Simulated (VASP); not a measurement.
Computed with PBE GGA, VASP's PBE PAW potentials (set 64) (plane waves; VASP).

VASP input:

### INCAR
```
! general
SYSTEM =WSe2
PREC   =Accurate
ENCUT  =210
LREAL  =.False.
LASPH  =.True.

! electronic loop
EDIFF  =1E-6
NELM   =100
ALGO   =Normal
LMAXMIX=6

! smearing
ISMEAR =-1
SIGMA  =0.01

! functional
GGA    =PE

! ions
ISIF   =2

! output
LWAVE  =.False.
LCHARG =.False.
```

**POSCAR**
```
WSe2
1
    3.3830090000     0.0000000000     0.0000000000
   -1.6915040000     2.9297720000     0.0000000000
    0.0000000000     0.0000000000    13.9981970000
W Se
2 4
Direct
  0.6666670000   0.3333330000   0.7500000000
  0.3333330000   0.6666670000   0.2500000000
  0.3333330000   0.6666670000   0.8710000000
  0.6666670000   0.3333330000   0.1290000000
  0.6666670000   0.3333330000   0.3710000000
  0.3333330000   0.6666670000   0.6290000000
```

**KPOINTS**
```
Automatic mesh
0
Gamma
8 8 8
0.5 0.5 0.5
```

POTCAR, in this order: W_sv Se (PBE.64 set). Program: vasp_std.

At this cut-off the stress carries a Pulay error, which pulls relaxed volumes low.

Q: What does the run give for the energy per atom (σ→0), pressure, largest force?

A: 
```json
{
  "energy per atom (σ→0)": "-7.186 eV/atom",
  "pressure": "-6.33 GPa",
  "largest_force": "0.560 eV/Å"
}
```

File OSZICAR:
```
...
DAV:   9    -0.431175310096E+02   -0.23440E-02   -0.77218E-02  6457   0.132E+00    0.707E-01
DAV:  10    -0.431168240458E+02    0.70696E-03   -0.21539E-02  6535   0.892E-01    0.235E-01
DAV:  11    -0.431166127899E+02    0.21126E-03   -0.38248E-03  6452   0.353E-01    0.141E-01
DAV:  12    -0.431165967822E+02    0.16008E-04   -0.14367E-04  6251   0.542E-02    0.113E-01
DAV:  13    -0.431165920774E+02    0.47049E-05   -0.23167E-04  6663   0.785E-02    0.730E-03
DAV:  14    -0.431165949780E+02   -0.29006E-05   -0.58882E-06  5365   0.133E-02    0.763E-03
DAV:  15    -0.431165954467E+02   -0.46869E-06   -0.89529E-07  4281   0.451E-03
   1 F= -.43116595E+02 E0= -.43116595E+02  d E =-.212626E-11
```

The structure is a computed database's entry for layered hexagonal WSe2 (P6_3/mmc) with its cell scaled up, so the bonds are stretched, and the negative pressure and the forces on Se largely reflect that; how the phase stands against other phases isn't given here. The cell was not relaxed at this level. The run is one of a series of settings (ENCUT = 210, KPOINTS 8×8×8 Γ-centred mesh shifted by (0.5, 0.5, 0.5) against the base run), some of them coarse on purpose.
